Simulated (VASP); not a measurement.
```yaml
crystal:
  lattice:
    - [0.00000, 2.23500, 2.23500]
    - [2.23500, 0.00000, 2.23500]
    - [2.23500, 2.23500, 0.00000]
  atoms:
    - { symbol: Nb, position: [0.00000, 0.00000, 0.00000] }
    - { symbol: C, position: [0.50000, 0.50000, 0.50000] }
```

The base run (VASP): PBE GGA, plane waves, VASP's PBE PAW potentials (set 64). Settings: 520 eV cut-off, 13×13×13 Γ-centred mesh, first-order Methfessel-Paxton smearing of 0.10 eV, potentials Nb_sv C.

One setting is varied; ΔE counts from the base run. The base run took about 30 core-seconds. Times come from single runs on busy shared machines, so they are rough: good to a factor of about 2.

Pressures at a finite cut-off, here 520 eV, hold a Pulay part, which this task's highest cut-off puts under 0.2 GPa.

```
setting         cost over the base run  electronic steps  ΔE (meV/atom)  pressure (GPa)
--------------  ----------------------  ----------------  -------------  --------------
base run                     reference                13            0.0            2.51
ISYM = 1          within a factor of 2                13            0.0            2.51
SYMPREC = 1E-3    within a factor of 2                13            0.0            2.51
ISYM = 0                about 10 times                13            0.0            2.51
```

Left out are runs that failed, have no time on record or changed the cell.

The compound is NbC in the rock salt structure. The cell was not relaxed at this level.
